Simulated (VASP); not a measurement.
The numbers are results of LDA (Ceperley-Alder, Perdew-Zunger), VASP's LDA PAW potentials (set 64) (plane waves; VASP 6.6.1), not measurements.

A VASP calculation is set up with these files.

### KPOINTS
```
K-points
0
gamma
 9 9 9
0 0 0
```

INCAR:
```
ALGO=Normal
EDIFF=1E-6
EDIFFG=-0.02
ENCUT=400
IBRION=2
ISIF=3
ISMEAR=1
LASPH=.TRUE.
LCHARG=.FALSE.
LMAXMIX=4
LREAL=.FALSE.
LWAVE=.FALSE.
NELM=100
NSW=60
PREC=Accurate
SIGMA=0.1
SYSTEM=BaAl4
```

POSCAR:
```
BaAl4
1.0
 -2.2430879242   2.2430879242   5.5897934225
  2.2430879242  -2.2430879242   5.5897934225
  2.2430879242   2.2430879242  -5.5897934225
Ba Al
1 4
Direct
  0.0000000000   0.0000000000   0.0000000000
  0.7500000000   0.2500000000   0.5000000000
  0.2500000000   0.7500000000   0.5000000000
  0.3805572286   0.3805572286   1.0000000000
  0.6194427714   0.6194427714   1.0000000000
```

POTCAR, in this order: Ba_sv Al (LDA.64 set). Program: vasp_std.

The run wrote:

File OSZICAR:
```
       N       E                     dE             d eps       ncg     rms          rms(c)
DAV:   1     0.661852320418E+02    0.66185E+02   -0.76236E+03  2250   0.997E+02
DAV:   2    -0.158988249878E+02   -0.82084E+02   -0.80629E+02  3286   0.159E+02
DAV:   3    -0.203531978152E+02   -0.44544E+01   -0.44114E+01  3009   0.382E+01
DAV:   4    -0.204393752992E+02   -0.86177E-01   -0.86167E-01  3211   0.584E+00
DAV:   5    -0.204410068427E+02   -0.16315E-02   -0.16315E-02  3226   0.578E-01    0.554E+00
DAV:   6    -0.203514287089E+02    0.89578E-01   -0.62015E-02  2846   0.139E+00    0.326E+00
DAV:   7    -0.203046508698E+02    0.46778E-01   -0.70735E-02  3536   0.155E+00    0.289E-01
DAV:   8    -0.203035807753E+02    0.10701E-02   -0.58398E-03  2754   0.385E-01    0.192E-01
DAV:   9    -0.203034645467E+02    0.11623E-03   -0.49916E-04  3013   0.112E-01    0.698E-02
DAV:  10    -0.203034609027E+02    0.36440E-05   -0.59412E-05  2803   0.388E-02    0.116E-02
DAV:  11    -0.203034576326E+02    0.32700E-05   -0.22439E-05  2873   0.240E-02    0.994E-03
DAV:  12    -0.203034577115E+02   -0.78835E-07   -0.92880E-07  1748   0.586E-03
   1 F= -.20303458E+02 E0= -.20303390E+02  d E =-.203035E+02
       N       E                     dE             d eps       ncg     rms          rms(c)
DAV:   1    -0.203053788828E+02   -0.19213E-02   -0.37362E-02  2376   0.118E+00    0.998E-02
DAV:   2    -0.203051744784E+02    0.20440E-03   -0.10182E-03  2971   0.206E-01    0.494E-02
DAV:   3    -0.203050644290E+02    0.11005E-03   -0.27611E-04  2803   0.101E-01    0.116E-02
DAV:   4    -0.203050640377E+02    0.39132E-06   -0.19005E-05  3618   0.241E-02    0.627E-03
DAV:   5    -0.203050640805E+02   -0.42854E-07   -0.77682E-07  1748   0.544E-03
   2 F= -.20305064E+02 E0= -.20305040E+02  d E =-.160637E-02
       N       E                     dE             d eps       ncg     rms          rms(c)
DAV:   1    -0.203054693047E+02   -0.40527E-03   -0.14616E-02  2383   0.740E-01    0.624E-02
DAV:   2    -0.203053895509E+02    0.79754E-04   -0.39819E-04  2957   0.129E-01    0.310E-02
DAV:   3    -0.203053464337E+02    0.43117E-04   -0.10913E-04  2782   0.637E-02    0.721E-03
DAV:   4    -0.203053463200E+02    0.11377E-06   -0.74070E-06  3477   0.150E-02
   3 F= -.20305346E+02 E0= -.20305351E+02  d E =-.188861E-02
```

**OUTCAR**
```
------------------------ aborting loop because EDIFF is reached ----------------------------------------
  FORCE on cell =-STRESS in cart. coord.  units (eV):
  Direction    XX          YY          ZZ          XY          YZ          ZX
  --------------------------------------------------------------------------------------
  Total        0.0121232      0.0121232      0.0352936      0.0000000     -0.0000000      0.0000000
  in kB        0.1730059      0.1730059      0.5036622      0.0000000     -0.0000000      0.0000000
  external PRESSURE =       0.2832247 kB  Pullay stress =       0.0000000 kB
  volume of cell :      112.27
      direct lattice vectors                 reciprocal lattice vectors
    -2.245147518  2.245147518  5.568231996     0.000000000  0.222702515  0.089795109
     2.245147518 -2.245147518  5.568231996     0.222702515  0.000000000  0.089795109
     2.245147518  2.245147518 -5.568231996     0.222702515  0.222702515  0.000000000
  FREE ENERGIE OF THE ION-ELECTRON SYSTEM (eV)
  ---------------------------------------------------
  free  energy   TOTEN  =       -20.3053463200 eV

  energy  without entropy=      -20.3053604217  energy(sigma->0) =      -20.30535102

 reached required accuracy - stopping structural energy minimisation
```
(Selected blocks of OUTCAR.)

**CONTCAR**
```
BaAl4
   1.00000000000000
    -2.2451475183640088    2.2451475183640088    5.5682319961386106
     2.2451475183640088   -2.2451475183640088    5.5682319961386106
     2.2451475183640088    2.2451475183640088   -5.5682319961386106
  Ba              Al
     1     4
Direct
     0.0000000000000000    0.0000000000000000    0.0000000000000000
     0.7500000000000000    0.2500000000000000    0.5000000000000000
     0.2500000000000000    0.7500000000000000    0.5000000000000000
     0.3814737653139222    0.3814737653139222    0.0000000000000000
     0.6185262346860778    0.6185262346860778    0.0000000000000000
```

OUTCAR:
```
 val. band max:        5.2484504445   @ k =  -0.1111   0.1111   0.1111

 cond. band min:       5.2943371852   @ k =  -0.2222  -0.2222   0.1111


 Fermi energy:         5.2594583050

 k-point     1 :       0.0000    0.0000    0.0000
  band No.  band energies     occupation
      1     -22.2289      2.00000
      2      -7.7251      2.00000
      3      -7.4841      2.00000
      4      -7.4841      2.00000
      5      -3.7357      2.00000
      6       1.1322      2.00000
      7       1.1717      2.00000
      8       2.9637      2.00000
      9       2.9637      2.00000
     10       3.7371      2.00000
     11       4.6606      2.00000
     12       6.0730     -0.00000
     13       6.0730     -0.00000
     14       6.3950     -0.00000
     15       8.2153      0.00000

 k-point     2 :       0.1111    0.0000    0.0000
  band No.  band energies     occupation
      1     -22.2269      2.00000
      2      -7.7230      2.00000
      3      -7.5397      2.00000
      4      -7.4792      2.00000
      5      -3.6013      2.00000
      6       0.7089      2.00000
      7       1.4970      2.00000
      8       2.4237      2.00000
      9       3.0541      2.00000
     10       4.3605      2.00000
     11       4.6292      2.00000
     12       5.7407     -0.00000
     13       6.0851     -0.00000
     14       6.4899     -0.00000
     15       8.5828      0.00000

 k-point     3 :       0.2222    0.0000   -0.0000
  band No.  band energies     occupation
      1     -22.2217      2.00000
      2      -7.7210      2.00000
      3      -7.6680      2.00000
      4      -7.4668      2.00000
      5      -3.2296      2.00000
      6       0.1126      2.00000
      7       1.4370      2.00000
      8       2.4443      2.00000
      9       3.3087      2.00000
     10       3.9683      2.00000
     11       5.0706      2.02254
     12       5.1931      1.89324
     13       6.4960     -0.00000
     14       7.1882     -0.00000
     15       8.4053      0.00000
...
```

Unless said otherwise, spin-orbit coupling is left out, though it shifts the bands of the heavy elements here.

The compound is BaAl4 in the sg139 structure. This run relaxes it. Symmetry was kept, so distortions that lower it aren't found. The start is the result of an earlier pass.
